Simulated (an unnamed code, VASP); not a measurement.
**One calculation of Si, two programs**

Contents of INCAR:

```
ALGO     = Normal         # electronic algorithm
DIPOL    = 0.5 0.5 0.500
EDIFF    = 1E-6           # SCF threshold, eV
ENCUT    = 520            # plane-wave cutoff, eV
IDIPOL   = 3            
ISIF     = 2              # what is computed and relaxed
ISMEAR   = 0              # smearing method
LASPH    = True           # aspherical terms in the spheres
LCHARG   = False          # write CHGCAR
LDIPOL   = True         
LREAL    = False          # projectors in reciprocal space
LWAVE    = False          # write WAVECAR
NBANDS   = 11             # bands
NELM     = 100            # most SCF steps
PREC     = Accurate       # precision mode
SIGMA    = 0.1            # smearing width, eV
```

Contents of KPOINTS:

```
k-points
0
Gamma
  15 15 1
```

POSCAR

```
Si
1.0
    4.0150000000      0.0000000000      0.0000000000
   -2.0075000000      3.4770919962      0.0000000000
    0.0000000000      0.0000000000     28.0000000000
Si
2
Direct
    0.3333333333      0.6666666667      0.5153035714
    0.6666666667      0.3333333333      0.4846964286
```

Input for the unnamed code:

```yaml
crystal:
  lattice:
    - [4.015, 0.0, 0.0]
    - [-2.0075, 3.4770919962, 0.0]
    - [0.0, 0.0, 28.0]
  atoms:
    - { symbol: Si, position: [0.3333333333, 0.6666666667, 0.5153035714] }
    - { symbol: Si, position: [0.6666666667, 0.3333333333, 0.4846964286] }
  periodic: [true, true, false]
basis:
  ecutwfc: 420
kpoints:
  mp_grid: { grid: [15, 15, 1] }
hamiltonian:
  xc: lda
  pseudopotentials: { kind: paw, paw: { folder: soft_1 } }
scf:
  occupations: { method: gaussian, width: 0.1 }
output:
  forces: true
  stress: true
  eigenvalues: true
```

Alike in both runs: task single point; functional LDA; k mesh 15 × 15 × 1; occupations gaussian, width 0.1 eV; no spin polarisation.

```csv
,VASP,unnamed code
version,VASP 6.6.1,unnamed code
potentials or method,"VASP PAW LDA potentials, release 64 (Si), cutoff 520 eV","scalar-relativistic, plane waves, PAW"
valence electrons in the cell,8,8
```

The unnamed code gave:

```
gap on the k mesh at the Fermi level (eV) : none
rms of the force components (eV/Å)        : 1.022
```

Which values does VASP return?

gap on the k mesh at the Fermi level (eV): none; rms of the force components (eV/Å): 1.025.

LDA's correlation is that of Perdew and Zunger in VASP and of Perdew and Wang (1992) in the unnamed code. Atom by atom the forces differ by 0.003 eV/Å (rms over components). A gap of «none» marks a metal or a gap that the smearing closes.

Time and hardware:

- unnamed code: 5.4 s of wall time on 1 thread of an Arm Neoverse V1, started by `dft run input.yaml --threads 1 --pin off --max-ram 3072MiB --backend cpu --events-out ev --progress --plain --runs-dir out`.

Each time is that of a single run on a shared host, so it is rough. A time includes anything else that the run computed. The unnamed code was a development build. These times show the scale of the cost.
